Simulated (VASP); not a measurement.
Calculation: HSE06 screened hybrid, VASP's PBE PAW potentials (set 64) (plane waves; VASP).

VASP ran on this input.

**INCAR**
```
! general
SYSTEM   = C32Si31
PREC     = Normal
ENCUT    = 400
LREAL    = Auto
LASPH    = .TRUE.   ! aspherical one-centre terms
ISYM     = 0
NELECT   = 250.0

! electronic loop
EDIFF    = 1E-5   ! SCF stop (eV)
NELM     = 50
NELMIN   = 4
ALGO     = Normal   ! blocked Davidson

! smearing
ISMEAR   = 0
SIGMA    = 0.05

! functional
GGA      = PE   ! PBE
LHFCALC  = .TRUE.
AEXX     = 0.25
HFSCREEN = 0.2   ! 1/Angstrom
PRECFOCK = Fast

! spin
ISPIN    = 2   ! spin-polarised
MAGMOM   = 63*0.0317
NUPDOWN  = 2

! ions
ISIF     = 0

! output
LWAVE    = .FALSE.
LCHARG   = .FALSE.
LORBIT   = 10
```

### KPOINTS
```
Automatic mesh
0
gamma
1 1 1
0 0 0
```

POSCAR:
```
C32Si31
8.7583310
  1.0000000497   0.0000000000   0.0000000000
  0.0000000000   1.0000000497   0.0000000000
  0.0000000000   0.0000000000   1.0000000497
Si C
31 32
Cart
  0.4999156308   0.0003084956   0.0002755320
  0.7505822433   0.2496715016   0.0006268163
  0.7503572371   0.0004456424   0.2499571917
  0.9999538633   0.9999045636   0.0003576284
  0.2493537560   0.2496119278   0.0000254396
  0.5000342143   0.5002124364   0.0002683719
  0.7501364263   0.7503501207   0.0000889247
  0.2499419250   0.0004203270   0.2502631186
  0.4980829179   0.2499757724   0.2502846917
  0.7513523816   0.5013722387   0.2489445779
  0.5000776348   0.0003579724   0.5002376795
  0.7501044975   0.2500521616   0.5022758484
  0.7499764108   0.0002438044   0.7502334246
  0.9998386706   0.4982845605   0.0002995176
  0.2497218579   0.7504355895   0.0002973629
  0.9997393240   0.2497064220   0.2497721853
  0.2494430323   0.4961309381   0.2497283750
  0.5036161216   0.7504183712   0.2493406564
  0.9999417546   0.0003419627   0.5003780195
  0.2497652246   0.2499259409   0.4983930526
  0.7506434191   0.7501044661   0.4964802286
  0.2496673587   0.0004139483   0.7506103604
  0.5019136204   0.2499154522   0.7505157496
  0.7504536495   0.4959998701   0.7507058858
  0.0000214281   0.7503858617   0.2500828086
  0.0000069869   0.5002266712   0.5002333759
  0.2490791983   0.7502766130   0.5038329079
  0.0002975474   0.2495670964   0.7509722599
  0.2485073418   0.5012260190   0.7517984429
  0.4963096391   0.7500366115   0.7509809737
  0.9998413464   0.7502749540   0.7503860789
  0.6255378418   0.1238997784   0.1248490554
  0.8759808391   0.3741429479   0.1243557609
  0.8754091021   0.1239679727   0.3748080928
  0.1248414507   0.1243111395   0.1254776980
  0.3744873821   0.3736742416   0.1249934700
  0.6255678934   0.6245582849   0.1245823046
  0.8748144355   0.8746102079   0.1254053890
  0.3747721834   0.1241649093   0.3753735590
  0.6392830059   0.3619654160   0.3610336896
  0.8757119446   0.6245012052   0.3746800963
  0.6249369468   0.1242091977   0.6255489184
  0.8753851748   0.3736226212   0.6258434241
  0.8748017922   0.1241870193   0.8754942239
  0.1241832782   0.6259147696   0.1246919176
  0.3738781332   0.8754076938   0.1248196256
  0.1244447068   0.3738058202   0.3750587426
  0.3595948225   0.6403200150   0.3598198944
  0.6253781637   0.8749634189   0.3748406203
  0.1243228384   0.1239291718   0.6260368215
  0.3604209129   0.3617270595   0.6399581370
  0.6399755220   0.6397097159   0.6402880158
  0.8752559852   0.8751358183   0.6261711191
  0.3742983011   0.1239361877   0.8759889776
  0.6252478464   0.3737297294   0.8759395833
  0.8753230979   0.6257281248   0.8758800493
  0.1242665824   0.8754148161   0.3744393229
  0.1241372061   0.6244244804   0.6261184125
  0.3743762995   0.8747319433   0.6258878273
  0.1237076601   0.3741381735   0.8766381056
  0.3741208331   0.6244038658   0.8762865445
  0.6256286667   0.8751495893   0.8758222782
  0.1247471075   0.8746647688   0.8754082046
```

POTCAR, in this order: Si C (PBE.64 set). Program: vasp_gam. Read from the step before: WAVECAR.

The resulting files:

OUTCAR:
```
 ion  position               nearest neighbor table
   1  0.500  0.000  0.000-  54 1.89  32 1.89  62 1.90  46 1.90  18 3.09  23 3.09  30 3.09   9 3.09
                             5 3.10  22 3.10   8 3.10   2 3.10  15 3.10  13 3.10   3 3.10   7 3.10
   2  0.751  0.250  0.001-  33 1.89  55 1.89  44 1.90  32 1.90  24 3.07  14 3.08  16 3.09   3 3.09
                            23 3.09   4 3.09  28 3.09  13 3.10  10 3.10   1 3.10   6 3.10   9 3.11
   3  0.750  0.000  0.250-  32 1.89  34 1.89  38 1.90  49 1.90  18 3.08  21 3.08   2 3.09  16 3.09
                             4 3.09  25 3.09   7 3.10  19 3.10   1 3.10  11 3.10   9 3.11  12 3.11
   4  1.000  1.000  0.000-  44 1.89  35 1.89  63 1.90  38 1.90  28 3.09   5 3.09   2 3.09   3 3.09
                            16 3.09  15 3.09  25 3.09   7 3.09  22 3.09  31 3.09   8 3.10  13 3.10
   5  0.249  0.250  0.000-  60 1.89  36 1.89  54 1.89  35 1.90  17 3.07  28 3.08  14 3.09  22 3.09
                             9 3.09   4 3.09  16 3.09   8 3.09  29 3.10   1 3.10   6 3.10  23 3.11
   6  0.500  0.500  0.000-  61 1.89  37 1.89  55 1.90  36 1.91  30 3.09  18 3.09  10 3.10  29 3.10
                            24 3.10  23 3.10  17 3.10   7 3.10   9 3.10  15 3.10   2 3.10   5 3.10
   7  0.750  0.750  0.000-  62 1.89  56 1.89  38 1.89  37 1.90  18 3.07  10 3.08   4 3.09  31 3.09
                            13 3.09  25 3.10   3 3.10   1 3.10   6 3.10  14 3.11  30 3.11  24 3.12
   8  0.250  0.000  0.250-  39 1.89  35 1.89  46 1.89  57 1.90  20 3.08   9 3.08   5 3.09  16 3.09
                             4 3.10  15 3.10  25 3.10   1 3.10  11 3.10  19 3.10  18 3.12  27 3.12
   9  0.498  0.250  0.250-  40 1.85  36 1.88  39 1.89  32 1.92  17 3.06  20 3.07   8 3.08   5 3.09
                            11 3.09   1 3.09   6 3.10   3 3.11   2 3.11  12 3.12  10 3.13
  10  0.751  0.501  0.249-  40 1.85  41 1.89  37 1.89  33 1.90  21 3.07  18 3.08  14 3.08  25 3.08
                             7 3.08  26 3.10   6 3.10   2 3.10  16 3.10  12 3.13   9 3.13
  11  0.500  0.000  0.500-  39 1.89  42 1.89  49 1.90  59 1.91   9 3.09  12 3.09  23 3.10  20 3.10
                            13 3.10   8 3.10   3 3.10  22 3.10  21 3.10  18 3.10  30 3.10  27 3.10
  12  0.750  0.250  0.502-  40 1.85  43 1.88  42 1.89  34 1.92  24 3.06  23 3.07  13 3.08  28 3.09
                            19 3.09  11 3.09  26 3.10   3 3.11  16 3.11   9 3.12  10 3.13
  13  0.750  0.000  0.750-  42 1.89  44 1.89  53 1.89  62 1.90  23 3.08  12 3.08  28 3.09   7 3.09
                            19 3.10   2 3.10  31 3.10  11 3.10   4 3.10   1 3.10  30 3.12  21 3.12
  14  1.000  0.498  0.000-  60 1.88  33 1.88  45 1.90  56 1.90  10 3.08  29 3.08   2 3.08  28 3.08
                            16 3.08   5 3.09  24 3.09  17 3.09   7 3.11  25 3.11  31 3.11  15 3.11
  15  0.250  0.750  0.000-  46 1.89  63 1.89  61 1.89  45 1.89  30 3.07  29 3.08   4 3.09  25 3.09
                            22 3.09  31 3.10   8 3.10   1 3.10   6 3.10  14 3.11  18 3.11  17 3.12
  16  1.000  0.250  0.250-  33 1.89  47 1.89  35 1.90  34 1.90  17 3.07  14 3.08   2 3.09   3 3.09
                            20 3.09   4 3.09   5 3.09   8 3.09  19 3.10  10 3.10  26 3.10  12 3.11
  17  0.249  0.496  0.250-  48 1.86  36 1.88  47 1.88  45 1.92   9 3.06  20 3.06  16 3.07   5 3.07
                            14 3.09  26 3.10   6 3.10  25 3.12  15 3.12  27 3.15
  18  0.504  0.750  0.249-  48 1.86  49 1.88  37 1.88  46 1.92  21 3.06   7 3.07   3 3.08  10 3.08
                             1 3.09   6 3.09  11 3.10  15 3.11   8 3.12
  19  1.000  0.000  0.500-  50 1.89  34 1.89  57 1.90  53 1.90  27 3.09  20 3.09  12 3.09  21 3.09
                            13 3.10  28 3.10  22 3.10  16 3.10   3 3.10  31 3.10   8 3.10  25 3.10
  20  0.250  0.250  0.498-  51 1.85  47 1.88  39 1.89  50 1.92  17 3.06   9 3.07   8 3.08  16 3.09
...
```

### OSZICAR
```
       N       E                     dE             d eps       ncg     rms          rms(c)
DAV:   1    -0.556822163215E+03   -0.55682E+03   -0.97610E+00   642   0.778E+00    0.147E+01
DAV:   2    -0.556943320613E+03   -0.12116E+00   -0.38629E-01   714   0.167E+00    0.105E+01
DAV:   3    -0.556945549555E+03   -0.22289E-02   -0.15884E-01   729   0.905E-01    0.638E+00
DAV:   4    -0.556948786495E+03   -0.32369E-02   -0.28303E-02   789   0.339E-01    0.374E+00
DAV:   5    -0.556949015045E+03   -0.22855E-03   -0.12927E-02   786   0.263E-01    0.212E+00
DAV:   6    -0.556950765059E+03   -0.17500E-02   -0.71790E-03   777   0.168E-01    0.121E+00
DAV:   7    -0.556951565885E+03   -0.80083E-03   -0.31268E-03   843   0.851E-02    0.696E-01
DAV:   8    -0.556952213485E+03   -0.64760E-03   -0.22229E-03   819   0.630E-02    0.394E-01
DAV:   9    -0.556952580293E+03   -0.36681E-03   -0.11096E-03   870   0.496E-02    0.229E-01
DAV:  10    -0.556952810830E+03   -0.23054E-03   -0.72224E-04   870   0.404E-02    0.132E-01
DAV:  11    -0.556952959367E+03   -0.14854E-03   -0.47509E-04   783   0.259E-02    0.800E-02
DAV:  12    -0.556953056307E+03   -0.96940E-04   -0.37104E-04   810   0.198E-02    0.511E-02
DAV:  13    -0.556953126108E+03   -0.69801E-04   -0.29686E-04   666   0.168E-02    0.355E-02
DAV:  14    -0.556953179151E+03   -0.53043E-04   -0.25071E-04   663   0.152E-02    0.270E-02
DAV:  15    -0.556953222189E+03   -0.43038E-04   -0.21595E-04   546   0.132E-02    0.226E-02
DAV:  16    -0.556953258405E+03   -0.36215E-04   -0.19241E-04   441   0.120E-02    0.203E-02
DAV:  17    -0.556953289941E+03   -0.31537E-04   -0.17386E-04   468   0.112E-02    0.187E-02
DAV:  18    -0.556953317917E+03   -0.27975E-04   -0.15660E-04   411   0.104E-02    0.176E-02
DAV:  19    -0.556953342966E+03   -0.25049E-04   -0.14232E-04   423   0.986E-03    0.166E-02
DAV:  20    -0.556953365596E+03   -0.22630E-04   -0.12947E-04   378   0.944E-03    0.157E-02
DAV:  21    -0.556953386091E+03   -0.20495E-04   -0.11799E-04   405   0.907E-03    0.150E-02
DAV:  22    -0.556953404699E+03   -0.18608E-04   -0.10765E-04   366   0.880E-03    0.143E-02
DAV:  23    -0.556953421596E+03   -0.16896E-04   -0.98197E-05   366   0.851E-03    0.136E-02
DAV:  24    -0.556953436971E+03   -0.15376E-04   -0.89735E-05   378   0.829E-03    0.129E-02
DAV:  25    -0.556953450987E+03   -0.14016E-04   -0.82020E-05   360   0.802E-03    0.124E-02
DAV:  26    -0.556953463780E+03   -0.12792E-04   -0.74988E-05   348   0.774E-03    0.118E-02
DAV:  27    -0.556953475465E+03   -0.11686E-04   -0.68608E-05   342   0.745E-03    0.113E-02
DAV:  28    -0.556953486148E+03   -0.10682E-04   -0.62749E-05   360   0.717E-03    0.107E-02
DAV:  29    -0.556953495915E+03   -0.97677E-05   -0.57428E-05   375   0.688E-03
   1 F= -.55695350E+03 E0= -.55695350E+03  d E =-.145821E-09  mag=     2.0000
```

### OUTCAR
```
------------------------ aborting loop because EDIFF is reached ----------------------------------------
  volume of cell :      671.84
      direct lattice vectors                 reciprocal lattice vectors
     8.758331436  0.000000000  0.000000000     0.114176999  0.000000000  0.000000000
     0.000000000  8.758331436  0.000000000     0.000000000  0.114176999  0.000000000
     0.000000000  0.000000000  8.758331436     0.000000000  0.000000000  0.114176999
  FREE ENERGIE OF THE ION-ELECTRON SYSTEM (eV)
  ---------------------------------------------------
  free  energy   TOTEN  =      -556.9534959152 eV

  energy  without entropy=     -556.9534959151  energy(sigma->0) =     -556.95349592

  exchange ACFDT corr.  =         0.00000000  see jH, gK, PRB 81, 115126

 total charge

# of ion       s       p       d       tot
------------------------------------------
    1        0.714   0.969   0.000   1.683
    2        0.707   0.972   0.000   1.679
    3        0.708   0.974   0.000   1.681
    4        0.707   0.971   0.000   1.678
    5        0.707   0.971   0.000   1.678
    6        0.707   0.966   0.000   1.673
    7        0.708   0.974   0.000   1.682
    8        0.708   0.973   0.000   1.681
    9        0.710   0.978   0.000   1.688
   10        0.709   0.986   0.000   1.694
   11        0.706   0.966   0.000   1.673
   12        0.710   0.979   0.000   1.688
   13        0.708   0.973   0.000   1.681
   14        0.715   0.972   0.000   1.686
   15        0.708   0.974   0.000   1.682
   16        0.707   0.972   0.000   1.679
   17        0.711   0.980   0.000   1.691
   18        0.710   0.983   0.000   1.692
   19        0.714   0.969   0.000   1.683
   20        0.709   0.978   0.000   1.687
   21        0.710   0.982   0.000   1.692
   22        0.708   0.972   0.000   1.679
   23        0.709   0.979   0.000   1.688
   24        0.711   0.980   0.000   1.691
   25        0.708   0.974   0.000   1.682
   26        0.707   0.966   0.000   1.672
   27        0.710   0.981   0.000   1.691
   28        0.707   0.971   0.000   1.678
   29        0.709   0.985   0.000   1.693
   30        0.710   0.981   0.000   1.691
   31        0.708   0.973   0.000   1.681
   32        0.839   1.689   0.000   2.528
   33        0.838   1.704   0.000   2.542
   34        0.839   1.689   0.000   2.528
   35        0.835   1.702   0.000   2.537
   36        0.836   1.703   0.000   2.539
   37        0.835   1.708   0.000   2.543
   38        0.835   1.701   0.000   2.536
   39        0.835   1.705   0.000   2.540
   40        0.873   1.580   0.000   2.453
   41        0.835   1.708   0.000   2.543
   42        0.835   1.705   0.000   2.540
   43        0.836   1.704   0.000   2.540
   44        0.835   1.702   0.000   2.537
   45        0.842   1.676   0.000   2.518
   46        0.840   1.683   0.000   2.524
   47        0.835   1.706   0.000   2.541
   48        0.891   1.529   0.000   2.420
   49        0.835   1.707   0.000   2.542
   50        0.838   1.692   0.000   2.530
   51        0.872   1.584   0.000   2.456
   52        0.890   1.529   0.000   2.419
   53        0.840   1.683   0.000   2.523
   54        0.838   1.692   0.000   2.530
   55        0.835   1.706   0.000   2.541
   56        0.842   1.676   0.000   2.518
   57        0.841   1.682   0.000   2.522
   58        0.835   1.707   0.000   2.542
   59        0.836   1.703   0.000   2.540
   60        0.837   1.706   0.000   2.543
   61        0.835   1.707   0.000   2.542
   62        0.841   1.681   0.000   2.522
   63        0.835   1.701   0.000   2.536
--------------------------------------------------
tot         48.941  83.974   0.000 132.915

 magnetization (x)

# of ion       s       p       d       tot
------------------------------------------
    1       -0.001   0.002   0.000   0.001
    2       -0.001  -0.001   0.000  -0.002
    3       -0.001  -0.002   0.000  -0.004
    4       -0.001  -0.000   0.000  -0.001
    5       -0.001   0.000   0.000  -0.001
    6       -0.001   0.002   0.000   0.000
    7       -0.001  -0.001   0.000  -0.002
    8       -0.001  -0.000   0.000  -0.001
    9       -0.004  -0.007   0.000  -0.011
   10       -0.004  -0.008   0.000  -0.012
   11       -0.001   0.001   0.000  -0.000
   12       -0.004  -0.007   0.000  -0.011
   13       -0.001  -0.000   0.000  -0.001
   14       -0.002   0.006   0.000   0.004
   15       -0.001  -0.000   0.000  -0.002
   16       -0.001  -0.001   0.000  -0.002
   17       -0.000   0.006   0.000   0.006
   18        0.001   0.003   0.000   0.003
   19       -0.001   0.002   0.000   0.001
   20       -0.004  -0.007   0.000  -0.011
   21        0.001   0.003   0.000   0.003
   22       -0.001  -0.000   0.000  -0.002
...
```
(Selected blocks of OUTCAR.)

The cell is charged, with a uniform compensating background. The supercell is sampled at Γ alone, which is coarse: total energies, pressure and levels can be off, energies of defects by several tenths of an eV.

The cell is a supercell with a defect, built from SiC (zinc blende): vac_Si, charge +2. Its total moment is held at 2 μB (NUPDOWN), a triplet. This run doesn't show whether that is the ground state: the singlet has to be run as well and the energies compared. The cell's shape comes from a PBE relaxation.
